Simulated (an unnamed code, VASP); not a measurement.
# GeS2 (1T-GeS2 bilayer, AB) in two plane-wave programs, part 2 of 2

One calculation is typed for both programs; each brings its own data sets. How far apart do they land? Of the first pair: The structure shown is the start of the unnamed-code relaxation below; VASP solves that cell, so the two are compared at the walk's first step.

VASP 6.6.1 and the unnamed code.

So far: Starting point; the unnamed code: relaxation, PBE with D3(BJ); VASP: single point, PBE with D3(BJ), start cell, pair 1.

### 3. VASP: single point, PBE with D3(BJ), start cell, pair 1 (continued)

Level of this step: PBE with D3(BJ); plane waves and PAW (S, Ge_d) (VASP).

Numbers of over 12 decimals in the logs are rounded to 6 here.

Parts of OUTCAR (step 3):

```text
ion  position               nearest neighbor table
   1  0.667  0.333  0.426-   5 2.18   5 2.18   5 2.18   2 2.68   2 2.68   2 2.68
   2  0.333  0.667  0.466-   5 2.18   5 2.18   5 2.18   1 2.68   1 2.68   1 2.68
   3  0.000  0.000  0.534-   6 2.18   6 2.18   6 2.18   4 2.68   4 2.68   4 2.68
   4  0.667  0.333  0.574-   6 2.18   6 2.18   6 2.18   3 2.68   3 2.68   3 2.68
   5  0.000  0.000  0.446-   2 2.18   1 2.18   1 2.18   2 2.18   2 2.18   1 2.18
   6  0.333  0.667  0.554-   4 2.18   4 2.18   3 2.18   4 2.18   3 2.18   3 2.18

  LATTYP: Found a hexagonal cell.
 ALAT       =     3.4500000000
 C/A-ratio  =    12.8051330435

 Subroutine GETGRP returns: Found 12 space group operations
 (whereof  6 operations were pure point group operations)

The static configuration has the point symmetry C_3v.
 The point group associated with its full space group is D_3d.

 Found     19 irreducible k-points:

   k-points           NKPTS =     19   k-points in BZ     NKDIM =     19   number of bands    NBANDS=     32

   dimension x,y,z NGX =    24 NGY =   24 NGZ =  294
   dimension x,y,z NGXF=    48 NGYF=   48 NGZF=  588

   ENCUT  =  410.0 eV  30.13 Ry    5.49 a.u.   5.70  5.70 72.94*2*pi/ulx,y,z

   NELECT =      52.0000    total number of electrons

 k-points in reciprocal lattice and weights: Automatic mesh
   0.00000000  0.00000000  0.00000000       0.007
   0.08333333  0.00000000  0.00000000       0.042
   0.16666667  0.00000000  0.00000000       0.042
   0.25000000  0.00000000  0.00000000       0.042
   0.33333333  0.00000000  0.00000000       0.042
   0.41666667 -0.00000000  0.00000000       0.042
   0.50000000  0.00000000  0.00000000       0.021
   0.08333333  0.08333333  0.00000000       0.042
   0.16666667  0.08333333  0.00000000       0.083
[...]
0.33333333  0.25000000  0.00000000       0.083
   0.33333333  0.33333333  0.00000000       0.014

 dipolmoment           0.000000      0.000000      0.000007 electrons x Angstroem

 average (electrostatic) potential at core
       1 -94.4381       2 -94.4729       3 -94.4728       4 -94.4380       5 -82.6602
       6 -82.6601

 E-fermi :  -2.2710

 k-point     1 :       0.0000    0.0000    0.0000
  band No.  band energies     occupation
    ...
     22      -5.9287      2.00000
     23      -5.9007      2.00000
     24      -5.9007      2.00000
     25      -4.2333      2.00000
     26      -3.4976      2.00000
     27      -1.8328      0.00031
     28      -1.7502      0.00006
     29      -0.1335      0.00000
     30      -0.0464      0.00000
     31       1.2892      0.00000
    ...

 k-point     2 :       0.0833    0.0000    0.0000
  band No.  band energies     occupation
    ...
     22      -5.6920      2.00000
     23      -5.1747      2.00000
     24      -5.1169      2.00000
     25      -3.7414      2.00000
     26      -3.0822      2.00000
     27      -1.2225      0.00000
     28      -1.2038      0.00000
     29       0.0165      0.00000
     30       0.0896      0.00000
     31       1.0705      0.00000
    ...

 k-point     3 :       0.1667    0.0000    0.0000
  band No.  band energies     occupation
    ...
     22      -5.7720      2.00000
     23      -4.4827      2.00000
     24      -4.3932      2.00000
     25      -3.3112      2.00000
     26      -2.8508      1.99998
     27      -0.7067      0.00000
     28      -0.5922      0.00000
     29       0.2763      0.00000
     30       0.6485      0.00000
     31       1.6944      0.00000
    ...

 Edisp (eV)   -1.85704

  Total      29.49982    29.49982    21.80713     0.00000     0.00000     0.00000
  in kB     103.79055   103.79058    76.72502     0.00000     0.00000     0.00000
  external pressure =       94.77 kB  Pullay stress =        0.00 kB

  energy-cutoff  :      410.00
  volume of cell :      455.38
      direct lattice vectors                 reciprocal lattice vectors
     3.450000000  0.000000000  0.000000000     0.289855072  0.167347884  0.000000000
    -1.725000000  2.987788000  0.000000000     0.000000000  0.334695768  0.000000000
     0.000000000  0.000000000 44.177709000     0.000000000  0.000000000  0.022635850

 POSITION                                       TOTAL-FORCE (eV/Angst)
 -----------------------------------------------------------------------------------
      1.72500      0.99593     18.80000        -0.000000     -0.000000     -6.188236
      0.00000      1.99186     20.58885         0.000000     -0.000000      6.201992
      0.00000      0.00000     23.58885        -0.000000      0.000000     -6.201992
      1.72500      0.99593     25.37771         0.000000      0.000000      6.188236
      0.00000      0.00000     19.69443         0.000000      0.000000      0.031191
      0.00000      1.99186     24.48328        -0.000000      0.000000     -0.031191
 -----------------------------------------------------------------------------------
    total drift:                               -0.000000      0.000750      0.001623

  FREE ENERGIE OF THE ION-ELECTRON SYSTEM (eV)
  ---------------------------------------------------
  free  energy   TOTEN  =       -21.9349779176 eV

  energy  without entropy=      -21.9349750257  energy(sigma->0) =      -21.93497647

 vacuum level on the upper side and lower side of the slab         2.726         2.726

 total charge
# of ion       s       p       d       tot
------------------------------------------
    1        1.364   2.505   0.000   3.869
    2        1.365   2.501   0.000   3.867
    3        1.365   2.501   0.000   3.867
    4        1.364   2.505   0.000   3.869
    5        1.039   1.392  10.400  12.830
    6        1.039   1.392  10.400  12.830
--------------------------------------------------
tot          7.536  12.795  20.799  41.131

[... 3 further parts left out ...]
```

### 4. Differences

Known differences besides the potentials themselves: the unnamed code cuts the interaction across the vacuum, VASP repeats the sheet with a dipole correction (LDIPOL); the cutoff is 420 eV in the unnamed code and 410 eV in VASP. Total energies have different zeros and are not compared.

Forces (eV/Å; atoms numbered as in POSCAR):

| atom | unnamed code x, y, z | VASP x, y, z |
| --- | --- | --- |
| S1 | 0.000, 0.000, -6.216 | 0.000, 0.000, -6.188 |
| S2 | 0.000, 0.000, 6.230 | 0.000, 0.000, 6.202 |
| S3 | 0.000, 0.000, -6.230 | 0.000, 0.000, -6.202 |
| S4 | 0.000, 0.000, 6.216 | 0.000, 0.000, 6.188 |
| Ge5 | 0.000, 0.000, 0.032 | 0.000, 0.000, 0.031 |
| Ge6 | 0.000, 0.000, -0.032 | 0.000, 0.000, -0.031 |

The forces differ by 13 meV/Å r.m.s., which is 0.5 % of the r.m.s. force of 2.920 eV/Å (both taken over all components). Where the cell holds vacuum, a pressure given here is an average over it and none of the material.

### 5. The unnamed code: relaxation, PBE with D3(BJ)

This run makes the geometry at which the two programs are then compared.

The structure compared here is the end of the unnamed-code relaxation.

This is the run of step 2 again, met here at its other cell.

### 6. VASP: single point, PBE with D3(BJ), relaxed cell, pair 2

The same cell, functional, mesh and smearing now go to VASP, with its own data sets.

Input file INCAR:

```
SYSTEM = GeS2
PREC = Accurate
ENCUT = 410
EDIFF = 1E-06
NELM = 120
ISMEAR = -1
SIGMA = 0.05
LREAL = .FALSE.
ALGO = Normal
GGA = PE
IVDW = 12
NBANDS = 32
LORBIT = 11
LWAVE = .FALSE.
LCHARG = .FALSE.
ISIF = 2
LDIPOL = .TRUE.
IDIPOL = 3
DIPOL = 0.5 0.5 0.5
LVHAR = .TRUE.
LASPH = .TRUE.
GGA_COMPAT = .FALSE.
EFERMI = MIDGAP
NELMDL = -8
KPAR = 2
```

Input file POSCAR:

```
GeS2
1.0
    3.4134233906      0.0000000000      0.0000000000
   -1.7067116953      2.9561113701      0.0000000000
    0.0000000000      0.0000000000     44.1777087641
S Ge
4 2
Direct
    0.6666666667      0.3333333333      0.4013944169
    0.3333333333      0.6666666667      0.4646048472
    0.0000000000      0.0000000000      0.5353951528
    0.6666666667      0.3333333333      0.5986055831
    0.0000000000      0.0000000000      0.4330219372
    0.3333333333      0.6666666667      0.5669780628
```

Input file KPOINTS:

```
Automatic mesh
0
Gamma
12 12 1
0 0 0
```

Potentials, in the order of the species: S and Ge_d (PBE family, release 64).

Started as:

```
> mpirun -np 2 vasp_std
```

The program printed:

```text
[... set-up lines as in an earlier step ...]
 entering main loop
       N       E                     dE             d eps       ncg     rms          rms(c)
DAV:   1     0.431181717305E+03    0.43118E+03   -0.20829E+04  1384   0.150E+03
DAV:   2     0.418611909585E+02   -0.38932E+03   -0.38156E+03  1632   0.329E+02
DAV:   3    -0.245617971939E+02   -0.66423E+02   -0.65746E+02  1744   0.149E+02
DAV:   4    -0.271900568389E+02   -0.26283E+01   -0.26164E+01  1528   0.382E+01
[...]
DAV:  23    -0.266290359394E+02   -0.62724E-05   -0.93214E-08  1056   0.133E-03    0.406E-04
DAV:  24    -0.266290388828E+02   -0.29434E-05   -0.62197E-08  1040   0.111E-03    0.192E-04
DAV:  25    -0.266290398279E+02   -0.94514E-06   -0.13838E-08  1016   0.762E-04
   1 F= -.28264941E+02 E0= -.28264790E+02  d E =-.300433E-03
```

From OUTCAR (step 6):

```text
 Edisp (eV)   -1.63590

  Total      -0.21402    -0.21402    -0.20017     0.00000     0.00000     0.00000
  in kB      -0.76921    -0.76921    -0.71944     0.00000     0.00000     0.00000
  external pressure =       -0.75 kB  Pullay stress =        0.00 kB

 POSITION                                       TOTAL-FORCE (eV/Angst)
 -----------------------------------------------------------------------------------
      1.70671      0.98537     17.73269         0.000000     -0.000000      0.010975
     -0.00000      1.97074     20.52518         0.000000      0.000000     -0.010641
      0.00000      0.00000     23.65253        -0.000000     -0.000000      0.010641
      1.70671      0.98537     26.44502        -0.000000      0.000000     -0.010975
      0.00000      0.00000     19.12992         0.000000     -0.000000      0.000042
     -0.00000      1.97074     25.04779        -0.000000     -0.000000     -0.000042
 -----------------------------------------------------------------------------------
    total drift:                               -0.000000      0.000000      0.000000

  FREE ENERGIE OF THE ION-ELECTRON SYSTEM (eV)
  ---------------------------------------------------
  free  energy   TOTEN  =       -28.2649406399 eV

  energy  without entropy=      -28.2646402071  energy(sigma->0) =      -28.26479042

[... 1 part as in an earlier step ...]

[... 2 further parts left out ...]
[key lines of the parts left out:]
E-fermi :  -3.2210
```

### 7. Comparison

Both answers:

| quantity | unnamed code | VASP | difference |
| --- | --- | --- | --- |
| gap on the k mesh (eV) | 0.526 | 0.525 | +0.001 |

The largest component of a force difference here is 9 meV/Å. A gap on the mesh is an upper bound, since the band edges may lie between its points. Where the cell holds vacuum, a pressure given here is an average over it and none of the material.

### 8. Summary of results

```
r.m.s. force difference (single point, PBE with D3(BJ), start cell, pair 1)           : 0.45 % of the r.m.s. force
difference in gap on the k mesh (single point, PBE with D3(BJ), relaxed cell, pair 2) : 0.0011 eV
```

The r.m.s. force difference is 0.45 % of the r.m.s. force (single point, PBE with D3(BJ), start cell, pair 1), within the 3 % picked in this series as the mark of a large difference. Such differences can come from data sets, numerical settings and the points named under the comparisons, not from the functional's error against experiment.

[Lines on the potential files, build, host, timing and source positions are cut from VASP's logs without a mark.]

[Logs are printed without paths, hosts, clocks, repeated set-up lines and the standing remarks that a program may print on its own settings, such as how far it seeks lower states.]

[Hosts, paths, dates, database ids (printed as entryN), source tags and the programs' standing remarks are cut or masked in the printed files.]

[VASP runs that did not converge can be left out without a line of their own.]
